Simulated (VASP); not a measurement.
Computed with optB88-vdW, VASP's PBE PAW potentials (set 64) (plane waves; VASP).

VASP input:

**INCAR**
```
PREC = Accurate
SYSTEM = TiN
LMAXMIX = 4
LCHARG = T
PARAM2 = 0.22
NEDOS = 601   # DOS grid
ENCUT = 520
NELM = 100
GGA = BO
EDIFF = 1E-7   # SCF stop (eV)
LUSE_VDW = T
LWAVE = F
AGGAC = 0.0
PARAM1 = 0.1833333333
LREAL = F
ISMEAR = -5
ISIF = 2   # forces and stress, cell fixed
LASPH = T   # aspherical one-centre terms
LORBIT = 11   # lm-projected
ALGO = Normal
```

File KPOINTS:
```
Automatic mesh
0
Gamma
17 17 17
0 0 0
```

**POSCAR**
```
TiN
3.0022430
  0.0000000000   0.7071068716   0.7071068716
  0.7071068716   0.0000000000   0.7071068716
  0.7071068716   0.7071068716   0.0000000000
Ti N
1 1
direct
  0.0000000000   0.0000000000   0.0000000000
  0.5000000000   0.5000000000   0.5000000000
```

POTCAR, in this order: Ti_sv N (PBE.64 set). Program: vasp_std.

What will the output report for the number of irreducible k-points (NKPTS), largest plane-wave count, number of space-group operations, FFT grid (NGX, NGY, NGZ)?

```
Quantity                                      Result
--------------------------------------  ------------
number of irreducible k-points (NKPTS)           165
largest plane-wave count                         534
number of space-group operations                  48
FFT grid (NGX, NGY, NGZ)                24 × 24 × 24
```

The compound is TiN in the rock salt structure. It was relaxed first. The electron count is odd and the run is not spin-polarised, which forces a metal.
